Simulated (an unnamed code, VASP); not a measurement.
# GeF2 in two plane-wave programs, part 2 of 2

Aim: how closely do two programs agree when they are given the same cell, functional and k mesh? The cell is generated by rule, not measured, and may not be a known phase. The two relaxations start from unlike cells of this crystal (the structure described is the unnamed code's start), so only their ends are compared.

VASP 6.6.1 and the unnamed code.

So far: The starting structure; VASP: relaxation of cell and atoms, PBEsol, pair 1; the unnamed code: relaxation of cell and atoms, PBEsol, pair 1; Differences.

## (5) VASP: relaxation of cell and atoms, PBEsol, pair 2

Level of this step: PBEsol; plane waves and PAW (Ge_d, F); invented cell (VASP).

The relaxed volume is the usual yardstick between codes: in a stiff, nearly cubic crystal its relative difference is about their pressure difference at one cell divided by the bulk modulus. Its start cell is another than that of the pair before, and may be another structure of the material.

File INCAR:

```
SYSTEM = GeF2
PREC = Accurate
ENCUT = 600
EDIFF = 1E-07
NELM = 120
ISMEAR = 0
SIGMA = 0.1
LREAL = .FALSE.
ALGO = Normal
GGA = PS
NBANDS = 20
LORBIT = 11
LWAVE = .FALSE.
LCHARG = .FALSE.
ISIF = 3
IBRION = 2
NSW = 80
EDIFFG = -0.005
LASPH = .TRUE.
GGA_COMPAT = .FALSE.
NELMIN = 4
EFERMI = MIDGAP
KPAR = 2
```

File POSCAR:

```
GeF2
1.0
    3.5371769099      0.0000000000      0.0000000000
   -1.7685884550      3.0632858225      0.0000000000
    0.0000000000      0.0000000000      4.4792654612
Ge F
1 2
Direct
    0.0000000000      0.0000000000      0.0000000000
    0.3333333333      0.6666666667      0.2167583531
    0.6666666667      0.3333333333      0.7832416469
```

File KPOINTS:

```
Automatic mesh
0
Gamma
9 9 4
0 0 0
```

Potentials, in the order of the species: Ge_d and F (PBE family, release 64).

Command:

```console
$ mpirun -np 2 vasp_std
```

Numbers of over 12 decimals in the logs are rounded to 6 here.

Output:

```text
[banner, memory and clock lines left out]
running    2 mpi-ranks, on    1 nodes
[...]
[... a notice as in an earlier step ...]

 LDA part: xc-table for (Slater+PW92), standard interpolation
 POSCAR, INCAR and KPOINTS ok, starting setup
[...]
entering main loop
       N       E                     dE             d eps       ncg     rms          rms(c)
DAV:   1     0.271251670338E+03    0.27125E+03   -0.16320E+04  2152   0.333E+03
DAV:   2     0.200215115291E+02   -0.25123E+03   -0.23642E+03  1868   0.755E+02
DAV:   3    -0.144703280801E+02   -0.34492E+02   -0.34229E+02  1948   0.162E+02
DAV:   4    -0.157009103067E+02   -0.12306E+01   -0.12300E+01  1876   0.334E+01
[...]
DAV:  12    -0.143205579093E+02   -0.46794E-05   -0.77041E-06  1828   0.288E-02    0.187E-03
DAV:  13    -0.143205583120E+02   -0.40268E-06   -0.78654E-07  1880   0.816E-03    0.667E-04
DAV:  14    -0.143205583124E+02   -0.36744E-09   -0.11579E-07  1484   0.731E-03
   1 F= -.14320558E+02 E0= -.14320558E+02  d E =-.143206E+02
[... from here on, the cycles between the ionic steps are left out ...]
   2 F= -.14320586E+02 E0= -.14320586E+02  d E =-.274610E-04
   3 F= -.14320637E+02 E0= -.14320637E+02  d E =-.788686E-04
   8 F= -.14320746E+02 E0= -.14320746E+02  d E =-.100409E-03
   9 F= -.14320754E+02 E0= -.14320754E+02  d E =-.108919E-03
  10 F= -.14320766E+02 E0= -.14320766E+02  d E =-.120395E-03
  11 F= -.14320776E+02 E0= -.14320776E+02  d E =-.107156E-04
  12 F= -.14320807E+02 E0= -.14320807E+02  d E =-.416854E-04
  13 F= -.14320863E+02 E0= -.14320863E+02  d E =-.973294E-04
  14 F= -.14320950E+02 E0= -.14320950E+02  d E =-.184713E-03
  15 F= -.14321027E+02 E0= -.14321027E+02  d E =-.261673E-03
  16 F= -.14321044E+02 E0= -.14321044E+02  d E =-.163715E-04
  17 F= -.14321044E+02 E0= -.14321044E+02  d E =-.164277E-04
[...]
reached required accuracy - stopping structural energy minimisation
```

OUTCAR, selected parts (step 5):

```text
  Total        0.0142267      0.0142267     -0.0149409     -0.0000000      0.0000000      0.0000000
  in kB        0.4786913      0.4786915     -0.5027223     -0.0000000      0.0000000      0.0000000
  external PRESSURE =       0.1515535 kB  Pullay stress =       0.0000000 kB

 POSITION                                       TOTAL-FORCE (eV/Angst)
 -----------------------------------------------------------------------------------
      0.00000     -0.00000     -0.00000         0.000000      0.000000      0.000000
     -0.00000      2.04311      0.96818         0.000000      0.000000     -0.002707
      1.76938      1.02155      3.42244        -0.000000     -0.000000      0.002707
 -----------------------------------------------------------------------------------
    total drift:                                0.000000     -0.000000     -0.000000

  FREE ENERGIE OF THE ION-ELECTRON SYSTEM (eV)
  ---------------------------------------------------
  free  energy   TOTEN  =       -14.3210437227 eV

  energy  without entropy=      -14.3210437227  energy(sigma->0) =      -14.32104372

[... 1 part as in an earlier step ...]

[... 3 further parts left out ...]
[key lines of the parts left out:]
E-fermi :   1.8556
```

## (6) the unnamed code: relaxation of cell and atoms, PBEsol, pair 2

Its own start cell and the same functional, mesh and smearing now go to the unnamed code, which takes its cutoff from its data sets.

The two relaxations start from unlike cells of this crystal, so only their ends are compared.

File input.yaml:

```yaml
crystal:
  lattice:
    - [3.2335, 0.0, 0.0]
    - [-1.61675, 2.80029, 0.0]
    - [0.0, 0.0, 5.23827]
  atoms:
    - { symbol: Ge, position: [0.0, 0.0, 0.0] }
    - { symbol: F, position: [0.333333, 0.666667, 0.25] }
    - { symbol: F, position: [0.666667, 0.333333, 0.75] }
kpoints:
  mp_grid: { grid: [9, 9, 4] }
hamiltonian:
  xc: pbesol
scf:
  occupations: { method: gaussian, width: 0.1 }
output:
  forces: true
  stress: true
  eigenvalues: true
relax:
  adjacent_minimum: "off"
  f_tol: 0.05
  max_steps: 80
  cell: { stress_tol: 0.5 }
```

Command:

```console
$ dft run input.yaml --threads 4 --pin off --max-ram 7168MiB --backend cpu --events-out ev --progress --plain --runs-dir out
```

Output:

```text
[...]
--- Relaxed structure (6 steps of the walk, 6 accepted, 2 SCFs on fresh bases) ---
[...]
cell:  # Å, volume = 53.5921 Å³
    - [3.533528, 0, 0]
    - [-1.766764, 3.060125, 4.0363213809851285e-18]
    - [0, 7.550407041552073e-18, 4.956246]
  atoms:
    - { symbol: Ge, position: [0, 0, 0.0] }
    - { symbol: F, position: [0.333333, 0.666667, 0.196546] }
    - { symbol: F, position: [0.666667, 0.333333, 0.803454] }
[key lines of the parts left out:]
SCF converged after 7 iterations
Free energy (F): -5854.243605 eV
Fermi energy:    3.571715 eV
P = ⅓ Tr σ = 0.0454 GPa (0.454 kbar)
```

Wall time 5.3 s (4 threads of AMD EPYC 7R13 (Zen 3), shared host); peak memory 0.4 GiB.

## (7) Differences

Both answers:

| quantity | unnamed code | VASP | difference |
| --- | --- | --- | --- |
| volume (Å³) | 53.59 | 47.62 | +12.55 % |
| edge a after relaxation, in the typed setting (Å) | 3.534 | 3.539 | -0.15 % |
| edge c after relaxation, in the typed setting (Å) | 4.956 | 4.391 | +12.88 % |

## (8) VASP: relaxation of cell and atoms, PBEsol, pair 3

The relaxed volume is the usual yardstick between codes: in a stiff, nearly cubic crystal its relative difference is about their pressure difference at one cell divided by the bulk modulus. Its start cell is another than that of the pair before, and may be another structure of the material.

INCAR, as its differences from that of step 5:

```diff
@@ -6,3 +6,3 @@
 ISMEAR = 0
-SIGMA = 0.1
+SIGMA = 0.01
 LREAL = .FALSE.
```

File POSCAR:

```
GeF2
1.0
    3.5368874702      0.0000000000      0.0000000000
   -1.7684437351      3.0630342513      0.0000000000
    0.0000000000      0.0000000000      4.4107116670
Ge F
1 2
Direct
    0.0000000000      0.0000000000      0.0000000000
    0.3333333333      0.6666666667      0.2199693853
    0.6666666667      0.3333333333      0.7800306147
```

File KPOINTS:

```
Automatic mesh
0
Gamma
9 9 6
0 0 0
```

Command:

```console
$ mpirun -np 2 vasp_std
```

Output:

```text
[... set-up lines as in an earlier step ...]
 entering main loop
       N       E                     dE             d eps       ncg     rms          rms(c)
DAV:   1     0.290435671726E+03    0.29044E+03   -0.15965E+04  2960   0.336E+03
DAV:   2     0.221347366412E+02   -0.26830E+03   -0.25367E+03  2740   0.768E+02
DAV:   3    -0.143675178608E+02   -0.36502E+02   -0.36196E+02  2828   0.166E+02
DAV:   4    -0.156952293788E+02   -0.13277E+01   -0.13271E+01  2700   0.350E+01
[...]
DAV:  12    -0.143193933089E+02   -0.42645E-05   -0.76069E-06  2660   0.288E-02    0.190E-03
DAV:  13    -0.143193936638E+02   -0.35485E-06   -0.76709E-07  2696   0.795E-03    0.668E-04
DAV:  14    -0.143193936599E+02    0.39286E-08   -0.11055E-07  2176   0.721E-03
   1 F= -.14319394E+02 E0= -.14319394E+02  d E =-.143194E+02
[... from here on, the cycles between the ionic steps are left out ...]
   2 F= -.14319415E+02 E0= -.14319415E+02  d E =-.209658E-04
   3 F= -.14319420E+02 E0= -.14319420E+02  d E =-.260088E-04
   4 F= -.14319433E+02 E0= -.14319433E+02  d E =-.133403E-04
   5 F= -.14319456E+02 E0= -.14319456E+02  d E =-.360654E-04
   6 F= -.14319457E+02 E0= -.14319457E+02  d E =-.375572E-04
[...]
reached required accuracy - stopping structural energy minimisation
```

Hardware: 2 MPI ranks of AMD EPYC 7R43 (Zen 3), shared host.

From OUTCAR (step 8):

```text
  Total       -0.0144030     -0.0144030     -0.0096639      0.0000000     -0.0000000      0.0000000
  in kB       -0.4827982     -0.4827982     -0.3239420      0.0000000     -0.0000000      0.0000000
  external PRESSURE =      -0.4298461 kB  Pullay stress =       0.0000000 kB

 POSITION                                       TOTAL-FORCE (eV/Angst)
 -----------------------------------------------------------------------------------
      1.77118      3.06777      0.00000         0.000000      0.000000     -0.000000
     -0.00000      2.04518      0.96495         0.000000     -0.000000      0.001236
      1.77118      1.02259      3.43334        -0.000000      0.000000     -0.001236
 -----------------------------------------------------------------------------------
    total drift:                               -0.000000      0.000000      0.000000

  FREE ENERGIE OF THE ION-ELECTRON SYSTEM (eV)
  ---------------------------------------------------
  free  energy   TOTEN  =       -14.3194572259 eV

  energy  without entropy=      -14.3194572259  energy(sigma->0) =      -14.31945723

[... 2 parts as in an earlier step ...]

[... 2 further parts left out ...]
[key lines of the parts left out:]
E-fermi :   1.8271
```

## (9) the unnamed code: relaxation of cell and atoms, PBEsol, pair 3

Its own start cell and the same functional and mesh now go to the unnamed code, which takes its cutoff from its data sets.

The two relaxations start from unlike cells of this crystal, so only their ends are compared.

File input.yaml:

```yaml
crystal:
  lattice:
    - [3.5360203691, 0.0, 0.0]
    - [-1.7680101846, 3.0622834679, 0.0]
    - [0.0, 0.0, 4.9525067837]
  atoms:
    - { symbol: Ge, position: [0.0, 0.0, 0.0] }
    - { symbol: F, position: [0.3333333333, 0.6666666667, 0.1962805069] }
    - { symbol: F, position: [0.6666666667, 0.3333333333, 0.8037194931] }
kpoints:
  mp_grid: { grid: [9, 9, 6] }
hamiltonian:
  xc: pbesol
scf:
  occupations: { method: fixed }
output:
  forces: true
  stress: true
  eigenvalues: true
relax:
  adjacent_minimum: "off"
  f_tol: 0.001
  max_steps: 60
  cell: { stress_tol: 0.01 }
```

Command:

```console
$ dft run input.yaml --threads 4 --pin off --max-ram 7168MiB --backend cpu --events-out ev --progress --plain --runs-dir out
```

Output:

```text
[...]
Crystal: 3 atoms, lattice volume = 53.627 Å³
Basis set: ecut = 420 eV, 1043 PW (Γ), exchange–correlation on 48×48×72 points (8 copies of the dense FFT grid, shifted against one another)
Bands: 18, of which v1, the nominal top of the filled ones, is band 14 counted from 1 (13 counted from 0)
Symmetry: 12 space group operations
[...]
k-points: 62 of 486
[...]
--- Relaxed structure (19 steps of the walk, 18 accepted, 12 SCFs on fresh bases) ---
[...]
cell:  # Å, volume = 52.1175 Å³
    - [3.537551, 2.8879974094618214e-11, -2.7358917031334635e-18]
    - [-1.768776, 3.063609, 4.604540487401523e-18]
    - [-3.8318563823558944e-18, 5.23441316190466e-18, 4.808921]
  atoms:
    - { symbol: Ge, position: [0, 0, 0] }
    - { symbol: F, position: [0.333333, 0.666667, 0.201823] }
    - { symbol: F, position: [0.666667, 0.333333, 0.798177] }
[key lines of the parts left out:]
SCF converged after 6 iterations
Free energy (F): -5854.243850 eV
Fermi energy:    2.706671 eV
P = ⅓ Tr σ = -0.0016 GPa (-0.016 kbar)
```

Elapsed: 30 s, on 4 threads of AMD EPYC 7R13 (Zen 3), shared host; peak memory 0.42 GiB.

## (10) Comparison

What differs besides the data sets and the points named for the pairs above, as far as they apply: fixed occupations in the unnamed code, narrow Gaussian smearing in VASP. Total energies have different zeros and are not compared.

Compared:

```
                                         quantity  unnamed  VASP  difference
                                      volume (Å³)   52.12  47.80     +9.04 %
edge a after relaxation, in the typed setting (Å)   3.538  3.542     -0.14 %
edge c after relaxation, in the typed setting (Å)   4.809  4.398     +9.34 %
```

## (11) Outcome

```
difference in edge c after relaxation, in the typed setting (relaxation of cell and atoms, PBEsol, pair 1) : 13 %
difference in edge c after relaxation, in the typed setting (relaxation of cell and atoms, PBEsol, pair 2) : 13 %
difference in edge c after relaxation, in the typed setting (relaxation of cell and atoms, PBEsol, pair 3) : 9.3 %
```

What this shows: The difference in edge c after relaxation, in the typed setting is 13 % (relaxation of cell and atoms, PBEsol, pair 1), beyond the 1.2 % picked in this series as the mark of a large difference, as far as the stopping tolerances let one tell. The two walks of the relaxation of cell and atoms, PBEsol, pair 1 pair probably ended in different structures or states, so their differences don't measure the programs' agreement. What causes the difference of the relaxation of cell and atoms, PBEsol, pair 1 pair stays open here. The two walks of the relaxation of cell and atoms, PBEsol, pair 2 pair probably ended in different structures or states, so their differences don't measure the programs' agreement. What causes the difference of the relaxation of cell and atoms, PBEsol, pair 2 pair stays open here. The two walks of the relaxation of cell and atoms, PBEsol, pair 3 pair probably ended in different structures or states, so their differences don't measure the programs' agreement. VASP runs on this material, other cells and data sets included, that failed, so that no pair exists: relaxation of cell and atoms, PBEsol (timeout). Such differences can come from data sets, numerical settings and the points named under the comparisons, not from the functional's error against experiment.

[Lines on the potential files, build, host, timing and source positions are cut from VASP's logs without a mark.]

[Logs are printed without paths, hosts, clocks, repeated set-up lines and the standing remarks that a program may print on its own settings, such as how far it seeks lower states.]

[Hosts, paths, dates, database ids (printed as entryN), source tags and the programs' standing remarks are cut or masked in the printed files.]

[VASP runs that did not converge can be left out without a line of their own.]
